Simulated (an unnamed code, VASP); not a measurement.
# Cross-check of GaAs (GaAs(110)) between VASP and the unnamed code

Wanted: the spread between two codes on one cell, functional and k mesh. The structure shown is the end of the VASP relaxation below.

Main program and level: unnamed code; plane waves, with VASP 6.6.1 beside it; single point at PBE and band structure at PBE.

### 1. Set-up

The cell holds 18 atoms: 9 Ga and 9 As. Its edges and angles: a = 3.911 Å, b = 5.530 Å, c = 32.717 Å, α = 90.0°, β = 90.0°, γ = 90.0°. It derives from GaAs. As first built, before any earlier steps moved the atoms: 9 layers, strained by -4 % in the plane. Vacuum lies along c.

### 2. VASP: relaxation, PBE

This run makes the geometry at which the two programs are then compared.

Lines of VASP's logs that name or quote its potential files are left out.

Contents of INCAR:

```
SYSTEM = GaAs
PREC = Normal
ENCUT = 320
EDIFF = 1E-05
NELM = 120
ISMEAR = 0
SIGMA = 0.03
LREAL = Auto
ALGO = Fast
GGA = PE
NBANDS = 54
LORBIT = 11
LWAVE = .FALSE.
LCHARG = .FALSE.
KPAR = 2
NCORE = 2
IBRION = 2
NSW = 60
ISIF = 2
EDIFFG = -0.03
POTIM = 0.4
MAXMIX = 40
IDIPOL = 3
LDIPOL = .TRUE.
DIPOL = 0.5 0.5 0.5
```

Contents of POSCAR:

```
GaAs
1.0
    3.9105150539      0.0000000000      0.0000000000
    0.0000000000      5.5303034250      0.0000000000
    0.0000000000      0.0000000000     32.7170818320
Ga As
9 9
Direct
    0.0000000000      0.0000000000      0.2445205900
    0.5000000000      0.5000000000      0.3083904400
    0.0000000000      0.0000000000      0.3722602900
    0.5000000000      0.5000000000      0.4361301500
    0.0000000000      0.0000000000      0.5000000000
    0.5000000000      0.5000000000      0.5638698500
    0.0000000000      0.0000000000      0.6277397100
    0.5000000000      0.5000000000      0.6916095600
    0.0000000000      0.0000000000      0.7554794100
    0.0000000000      0.7500000000      0.3083904400
    0.5000000000      0.2500000000      0.2445205900
    0.0000000000      0.7500000000      0.4361301500
    0.5000000000      0.2500000000      0.3722602900
    0.0000000000      0.7500000000      0.5638698500
    0.5000000000      0.2500000000      0.5000000000
    0.0000000000      0.7500000000      0.6916095600
    0.5000000000      0.2500000000      0.6277397100
    0.5000000000      0.2500000000      0.7554794100
```

Contents of KPOINTS:

```
Automatic mesh
0
Gamma
6 5 1
0 0 0
```

The projector-augmented-wave data sets are Ga and As (PBE family, release 64).

The run is started by

```sh
$ mpirun -np 4 vasp_std
```

Numbers of over 12 decimals in the logs are rounded to 6 here.

What it wrote:

```text
[banner, memory and clock lines left out]
running    4 mpi-ranks, on    1 nodes
 distrk:  each k-point on    2 cores,    2 groups
 distr:  one band on    2 cores,    1 groups

 POSCAR found type information on POSCAR GaAs
 POSCAR found :  2 types and      18 ions
 LDA part: xc-table for (Slater+PW92), standard interpolation
 POSCAR, INCAR and KPOINTS ok, starting setup
 FFT: planning ... GRIDC
 FFT: planning ... GRID_SOFT
 FFT: planning ... GRID
 WAVECAR not read
 entering main loop
       N       E                     dE             d eps       ncg     rms          rms(c)
DAV:   1     0.298081316704E+03    0.29808E+03   -0.18809E+04  1312   0.693E+02
DAV:   2    -0.384191764918E+02   -0.33650E+03   -0.32433E+03  1730   0.149E+02
DAV:   3    -0.720370164273E+02   -0.33618E+02   -0.33188E+02  1554   0.494E+01
DAV:   4    -0.732808801660E+02   -0.12439E+01   -0.12397E+01  1744   0.106E+01
DAV:   5    -0.733173763033E+02   -0.36496E-01   -0.36479E-01  1642   0.172E+00    0.117E+01
RMM:   6    -0.713341828710E+02    0.19832E+01   -0.21095E+00  1296   0.322E+00    0.671E+00
RMM:   7    -0.710042976593E+02    0.32989E+00   -0.27994E+00  1296   0.368E+00    0.155E+00
RMM:   8    -0.709482827497E+02    0.56015E-01   -0.33418E-01  1296   0.163E+00    0.340E-01
RMM:   9    -0.709444447230E+02    0.38380E-02   -0.25386E-02  1336   0.524E-01    0.164E-01
RMM:  10    -0.709451824474E+02   -0.73772E-03   -0.87089E-03  1367   0.250E-01    0.900E-02
RMM:  11    -0.709458752105E+02   -0.69276E-03   -0.20491E-03  1319   0.128E-01    0.424E-02
RMM:  12    -0.709461742944E+02   -0.29908E-03   -0.68798E-04  1306   0.743E-02    0.356E-02
RMM:  13    -0.709463820204E+02   -0.20773E-03   -0.44140E-04  1306   0.489E-02    0.155E-02
RMM:  14    -0.709466464645E+02   -0.26444E-03   -0.17932E-04  1218   0.295E-02    0.133E-02
RMM:  15    -0.709467313130E+02   -0.84849E-04   -0.47047E-05   999   0.159E-02    0.738E-03
RMM:  16    -0.709467755891E+02   -0.44276E-04   -0.30976E-05   956   0.115E-02    0.257E-03
RMM:  17    -0.709468174471E+02   -0.41858E-04   -0.10071E-05   900   0.677E-03    0.279E-03
RMM:  18    -0.709468409988E+02   -0.23552E-04   -0.36741E-06   665   0.356E-03    0.105E-03
RMM:  19    -0.709468749313E+02   -0.33933E-04   -0.29017E-06   667   0.347E-03    0.139E-03
RMM:  20    -0.709468849741E+02   -0.10043E-04   -0.42383E-07   470   0.212E-03    0.400E-04
RMM:  21    -0.709468940068E+02   -0.90326E-05   -0.52399E-07   474   0.219E-03
   1 F= -.70946894E+02 E0= -.70946893E+02  d E =-.709469E+02
[... from here on, the cycles between the ionic steps are left out ...]
   2 F= -.71350516E+02 E0= -.71350512E+02  d E =-.403622E+00
   3 F= -.71597963E+02 E0= -.71597900E+02  d E =-.651069E+00
  10 F= -.72425021E+02 E0= -.72425021E+02  d E =-.175374E-01
  11 F= -.72432272E+02 E0= -.72432272E+02  d E =-.247889E-01
  12 F= -.72441020E+02 E0= -.72441020E+02  d E =-.874821E-02
  13 F= -.72441680E+02 E0= -.72441680E+02  d E =-.940835E-02
  14 F= -.72445265E+02 E0= -.72445265E+02  d E =-.358480E-02
  15 F= -.72445532E+02 E0= -.72445532E+02  d E =-.385183E-02
  16 F= -.72447591E+02 E0= -.72447591E+02  d E =-.205873E-02
  17 F= -.72447836E+02 E0= -.72447836E+02  d E =-.230409E-02
  18 F= -.72448963E+02 E0= -.72448963E+02  d E =-.112634E-02
  19 F= -.72449063E+02 E0= -.72449063E+02  d E =-.122671E-02
 curvature:  -3.95 expect dE=-0.155E-02 dE for cont linesearch -0.988E-08
 trial: gam= 0.20713 g(F)=  0.393E-03 g(S)=  0.000E+00 ort = 0.272E-05 (trialstep = 0.189E+01)
 search vector abs. value=  0.521E-03
 bond charge predicted
       N       E                     dE             d eps       ncg     rms          rms(c)
DAV:   1    -0.724495202999E+02   -0.46440E-03   -0.17960E-02  1386   0.404E-01    0.425E-02
RMM:   2    -0.724495114857E+02    0.88142E-05   -0.10433E-03  1296   0.953E-02    0.209E-02
RMM:   3    -0.724495653715E+02   -0.53886E-04   -0.15608E-04  1304   0.396E-02    0.199E-02
RMM:   4    -0.724496122058E+02   -0.46834E-04   -0.29231E-05   976   0.168E-02    0.113E-02
RMM:   5    -0.724496268046E+02   -0.14599E-04   -0.84007E-06   865   0.869E-03    0.652E-03
RMM:   6    -0.724496277400E+02   -0.93538E-06   -0.27970E-06   820   0.498E-03
  20 F= -.72449628E+02 E0= -.72449628E+02  d E =-.564711E-03
 trial-energy change:   -0.000565  1 .order   -0.000527   -0.000743   -0.000312
 step:   3.2573(harm=  3.2573)  dis= 0.00466  next Energy=   -72.449703 (dE=-0.640E-03)
 reached required accuracy - stopping structural energy minimisation
```

Hardware: 4 MPI ranks of AMD EPYC 9R14 (Zen 4), shared host.

OUTCAR, selected parts (step 2):

```text
ion  position               nearest neighbor table
   1  0.000  0.000  0.245-  11 2.39  11 2.39  10 2.51
   2  0.500  0.500  0.308-  10 2.39  10 2.39  11 2.51  13 2.51
   3  0.000  0.000  0.372-  13 2.39  13 2.39  10 2.51  12 2.51
   4  0.500  0.500  0.436-  12 2.39  12 2.39  15 2.51  13 2.51
   5  0.000  0.000  0.500-  15 2.39  15 2.39  12 2.51  14 2.51
   6  0.500  0.500  0.564-  14 2.39  14 2.39  15 2.51  17 2.51
   7  0.000  0.000  0.628-  17 2.39  17 2.39  16 2.51  14 2.51
   8  0.500  0.500  0.692-  16 2.39  16 2.39  18 2.51  17 2.51
   9  0.000  0.000  0.755-  18 2.39  18 2.39  16 2.51
  10  0.000  0.750  0.308-   2 2.39   2 2.39   1 2.51   3 2.51
  11  0.500  0.250  0.245-   1 2.39   1 2.39   2 2.51
  12  0.000  0.750  0.436-   4 2.39   4 2.39   5 2.51   3 2.51
  13  0.500  0.250  0.372-   3 2.39   3 2.39   2 2.51   4 2.51
  14  0.000  0.750  0.564-   6 2.39   6 2.39   5 2.51   7 2.51
  15  0.500  0.250  0.500-   5 2.39   5 2.39   6 2.51   4 2.51
  16  0.000  0.750  0.692-   8 2.39   8 2.39   9 2.51   7 2.51
  17  0.500  0.250  0.628-   7 2.39   7 2.39   8 2.51   6 2.51
  18  0.500  0.250  0.755-   9 2.39   9 2.39   8 2.51

  LATTYP: Found a simple orthorhombic cell.
 ALAT       =     3.9105150539
 B/A-ratio  =     1.4142135624
 C/A-ratio  =     8.3664380219

 Subroutine GETGRP returns: Found  4 space group operations
 (whereof  4 operations were pure point group operations)

The static configuration has the point symmetry C_2v.

 Found     12 irreducible k-points:

   k-points           NKPTS =     12   k-points in BZ     NKDIM =     12   number of bands    NBANDS=     54

   dimension x,y,z NGX =    18 NGY =   24 NGZ =  144
   dimension x,y,z NGXF=    36 NGYF=   48 NGZF=  288

   ENCUT  =  320.0 eV  23.52 Ry    4.85 a.u.   5.70  8.07 47.72*2*pi/ulx,y,z

   NELECT =      72.0000    total number of electrons

 k-points in reciprocal lattice and weights: Automatic mesh
   0.00000000  0.00000000  0.00000000       0.033
   0.16666667  0.00000000  0.00000000       0.067
   0.33333333  0.00000000  0.00000000       0.067
   0.50000000  0.00000000  0.00000000       0.033
   0.00000000  0.20000000  0.00000000       0.067
   0.16666667  0.20000000  0.00000000       0.133
   0.33333333  0.20000000  0.00000000       0.133
   0.50000000  0.20000000  0.00000000       0.067
   0.00000000  0.40000000  0.00000000       0.067
   0.16666667  0.40000000  0.00000000       0.133
   0.33333333  0.40000000  0.00000000       0.133
   0.50000000  0.40000000  0.00000000       0.067

 dipolmoment           0.000000      0.000000      0.000000 electrons x Angstroem

 average (electrostatic) potential at core
       1 -18.0453       2 -17.8345       3 -17.7807       4 -17.8081       5 -17.7824
       6 -17.8081       7 -17.7807       8 -17.8345       9 -18.0453      10 -54.6945
      11 -54.4114      12 -54.6232      13 -54.6151      14 -54.6232      15 -54.6217
      16 -54.6945      17 -54.6151      18 -54.4114

 E-fermi :  -0.0402

 k-point     1 :       0.0000    0.0000    0.0000
  band No.  band energies     occupation
    ...
     32      -0.9584      2.00000
     33      -0.6999      2.00000
     34      -0.6039      2.00000
     35      -0.3451      2.00000
     36      -0.2174      2.00000
     37       0.4526      0.00000
     38       0.7025      0.00000
     39       1.1470      0.00000
     40       1.4636      0.00000
     41       1.4902      0.00000
    ...

 k-point     2 :       0.1667    0.0000    0.0000
  band No.  band energies     occupation
    ...
     32      -1.6396      2.00000
     33      -1.4417      2.00000
     34      -1.3465      2.00000
     35      -1.0357      2.00000
     36      -1.0140      2.00000
     37       0.8796      0.00000
     38       1.2421      0.00000
     39       1.4105      0.00000
     40       1.9679      0.00000
     41       2.2356      0.00000
    ...

 k-point     3 :       0.3333    0.0000    0.0000
  band No.  band energies     occupation
    ...
     32      -2.2417      2.00000
     33      -2.0571      2.00000
     34      -1.8871      2.00000
     35      -1.6734      2.00000
     36      -1.3922      2.00000
     37       0.7826      0.00000
     38       0.9189      0.00000
     39       1.4889      0.00000
     40       1.5114      0.00000
     41       1.6916      0.00000
    ...

  Total       14.4421203      8.6380509     -0.3442076      0.0000000      0.0000000      0.0000000
  in kB       32.7027337     19.5600004     -0.7794237      0.0000000      0.0000000      0.0000000
  external PRESSURE =      17.1611035 kB  Pullay stress =       0.0000000 kB

  energy-cutoff  :      320.00
  volume of cell :      707.55
      direct lattice vectors                 reciprocal lattice vectors
     3.910515054  0.000000000  0.000000000     0.255720790  0.000000000  0.000000000
     0.000000000  5.530303425  0.000000000     0.000000000  0.180821905  0.000000000
     0.000000000  0.000000000 32.717081832     0.000000000  0.000000000  0.030565073

 POSITION                                       TOTAL-FORCE (eV/Angst)
 -----------------------------------------------------------------------------------
      0.00000      0.31504      8.43431        -0.000000      0.003021      0.000746
      1.95526      2.62914      9.94931         0.000000      0.018814      0.015724
      0.00000      5.44242     12.21575         0.000000     -0.000315     -0.012938
      1.95526      2.67065     14.24203         0.000000     -0.003784     -0.005328
      0.00000      5.45613     16.35854         0.000000     -0.018152      0.000000
      1.95526      2.67065     18.47505         0.000000     -0.003784      0.005328
      0.00000      5.44242     20.50133         0.000000     -0.000315      0.012938
      1.95526      2.62914     22.76778         0.000000      0.018814     -0.015724
      0.00000      0.31504     24.28277        -0.000000      0.003021     -0.000746
      0.00000      4.09034     10.13174         0.000000      0.009189      0.000392
      1.95526      1.53953      7.68550         0.000000     -0.000671      0.022338
      0.00000      4.11460     14.28717         0.000000     -0.009493     -0.015938
      1.95526      1.36484     12.12572        -0.000000      0.001067      0.002934
      0.00000      4.11460     18.42991         0.000000     -0.009493      0.015938
      1.95526      1.36605     16.35854         0.000000     -0.017507      0.000000
      0.00000      4.09034     22.58534         0.000000      0.009189     -0.000392
      1.95526      1.36484     20.59136        -0.000000      0.001067     -0.002934
      1.95526      1.53953     25.03158         0.000000     -0.000671     -0.022338
 -----------------------------------------------------------------------------------
    total drift:                                0.000000      0.005785      0.000011

  FREE ENERGIE OF THE ION-ELECTRON SYSTEM (eV)
  ---------------------------------------------------
  free  energy   TOTEN  =       -72.4496277400 eV

  energy  without entropy=      -72.4496277400  energy(sigma->0) =      -72.44962774

 reached required accuracy - stopping structural energy minimisation

 vacuum level on the upper side and lower side of the slab         4.286         4.286

 total charge
# of ion       s       p       d       tot
------------------------------------------
    1        1.152   1.022   0.107   2.280
    2        1.085   1.154   0.132   2.372
    3        1.090   1.192   0.138   2.421
    4        1.089   1.183   0.137   2.409
    5        1.090   1.204   0.140   2.433
    6        1.089   1.183   0.137   2.409
    7        1.090   1.192   0.138   2.421
    8        1.085   1.154   0.132   2.372
    9        1.152   1.022   0.107   2.280
   10        1.216   1.590   0.029   2.835
   11        1.266   1.477   0.025   2.769
   12        1.212   1.603   0.029   2.844
   13        1.215   1.585   0.027   2.828
   14        1.212   1.603   0.029   2.844
   15        1.213   1.596   0.028   2.837
   16        1.216   1.590   0.029   2.835
   17        1.215   1.585   0.027   2.828
   18        1.266   1.477   0.025   2.769
--------------------------------------------------
tot         20.954  24.414   1.414  46.783

[... 3 further parts left out ...]
```

CONTCAR:

```
GaAs
   1.00000000000000
     3.9105150539000002    0.0000000000000000    0.0000000000000000
     0.0000000000000000    5.5303034249999996    0.0000000000000000
     0.0000000000000000    0.0000000000000000   32.7170818319999981
  Ga              As
     9     9
Direct
     0.0000000000000000    0.0569659718505646    0.2577952731347456
     0.5000000000000000    0.4754069305050640    0.3041012774095979
     0.0000000000000000    0.9841086481000526    0.3733753295107147
     0.5000000000000000    0.4829120903218692    0.4353087814745457
     0.0000000000000000    0.9865878114754337    0.5000000000000000
     0.5000000000000000    0.4829120903218692    0.5646912185254542
     0.0000000000000000    0.9841086481000526    0.6266246704892852
     0.5000000000000000    0.4754069305050640    0.6958987225904020
     0.0000000000000000    0.0569659718505646    0.7422047268652544
     0.0000000000000000    0.7396234293127890    0.3096775146377144
     0.5000000000000000    0.2783799918598745    0.2349078439135170
     0.0000000000000000    0.7440098999018891    0.4366883973970226
     0.5000000000000000    0.2467936598726035    0.3706235528940894
     0.0000000000000000    0.7440098999018891    0.5633116026029773
     0.5000000000000000    0.2470109450751536    0.5000000000000000
     0.0000000000000000    0.7396234293127890    0.6903224853622857
     0.5000000000000000    0.2467936598726035    0.6293764471059102
     0.5000000000000000    0.2783799918598745    0.7650921560864830
```

The gap is read on the k-mesh alone, so it is an upper bound where the band edges lie off the mesh. The data set Ga keeps the semicore shell frozen, which is cheaper and a little less accurate. The run keeps the 4 symmetry operations of its start, so it cannot find a distortion of lower symmetry.

[end of part 1 of 3]

[Lines on the potential files, build, host, timing and source positions are cut from VASP's logs without a mark.]

[Logs are printed without paths, hosts, clocks, repeated set-up lines and the standing remarks that a program may print on its own settings, such as how far it seeks lower states.]

[Hosts, paths, dates, database ids (printed as entryN), source tags and the programs' standing remarks are cut or masked in the printed files.]
